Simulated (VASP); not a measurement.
Method: PBE GGA, VASP's PBE PAW potentials (set 64) (plane waves; VASP).

Input for VASP

**INCAR**
```
ALGO = Exact
EDIFF = 1E-8
ENCUT = 500
GGA = PE
ISMEAR = 0
LASPH = .True.
LCHARG = .False.
LOPTICS = .True.
LREAL = .False.
LWAVE = .True.
NBANDS = 192
NELM = 1
PREC = Normal
SIGMA = 0.01
SYSTEM = MgSe
```

POSCAR:
```
MgSe
1.0
  4.2214700000   0.0000000000   0.0000000000
 -2.1107350000   3.6559000000   0.0000000000
  0.0000000000   0.0000000000   6.8167200000
Mg Se
2 2
Cartesian
  2.1107371107   1.2186321147   3.3968397432
 -0.0000021107   2.4372678853   6.8051997432
  2.1107371107   1.2186321147   5.9761502568
 -0.0000021107   2.4372678853   2.5677902568
```

### KPOINTS
```
Automatic mesh
0
Gamma
5 5 3
0 0 0
```

POTCAR, in this order: Mg_sv_GW Se_GW (PBE.64 set). Program: vasp_std. Read from the step before: WAVECAR.

Output of the run:

OUTCAR:
```
 ion  position               nearest neighbor table
   1  0.667  0.333  0.498-   4 2.57   4 2.57   4 2.57   3 2.58
   2  0.333  0.667  0.998-   3 2.57   3 2.57   3 2.57   4 2.58
   3  0.667  0.333  0.877-   2 2.57   2 2.57   2 2.57   1 2.58
   4  0.333  0.667  0.377-   1 2.57   1 2.57   1 2.57   2 2.58
  LATTYP: Found a hexagonal cell.
 ALAT       =     4.2214700000
 C/A-ratio  =     1.6147740005
 Subroutine PRICEL returns:
 Original cell was already a primitive cell.
 Subroutine GETGRP returns: Found 12 space group operations
The static configuration has the point symmetry C_3v.
 The point group associated with its full space group is C_6v.
The dynamic configuration has the point symmetry C_3v.
 Subroutine INISYM returns: Found 12 space group operations
 Subroutine IBZKPT returns following result:
 Found     10 irreducible k-points:

 Following reciprocal coordinates:
            Coordinates               Weight
  0.000000  0.000000  0.000000      1.000000
  0.200000 -0.000000  0.000000      6.000000
  0.400000 -0.000000  0.000000      6.000000
  0.200000  0.200000  0.000000      6.000000
  0.400000  0.200000  0.000000      6.000000
  0.000000  0.000000  0.333333      2.000000
  0.200000 -0.000000  0.333333     12.000000
  0.400000 -0.000000  0.333333     12.000000
  0.200000  0.200000  0.333333     12.000000
  0.400000  0.200000  0.333333     12.000000
   k-points           NKPTS =     10   k-points in BZ     NKDIM =     10   number of bands    NBANDS=    192
   number of dos      NEDOS =    301   number of ions     NIONS =      4
   total plane-waves  NPLWV =  23040
   dimension x,y,z NGX =    24 NGY =   24 NGZ =   40
   dimension x,y,z NGXF=    48 NGYF=   48 NGZF=   80
   ions per type =               2   2
   PREC   = normal    normal or accurate (medium, high low for compatibility)
   ISTART =      1    job   : 0-new  1-cont  2-samecut
   ICHARG =      0    charge: 1-file 2-atom 10-const
   ISPIN  =      1    spin polarized calculation?
...
```

**OSZICAR**
```
       N       E                     dE             d eps       ncg     rms          rms(c)
DIA:   1    -0.433199022409E+02   -0.43320E+02    0.00000E+00     0   0.000E+00
   1 F= -.43319902E+02 E0= -.43319902E+02  d E =0.000000E+00
 imaginary and real dielectric function
```

The density is held fixed in this step, so its total energy and stress have no physical meaning.

The structure comes from a computed database's MgSe entry (P6_3mc); how it stands against other phases isn't given here. The cell was not relaxed at this level.
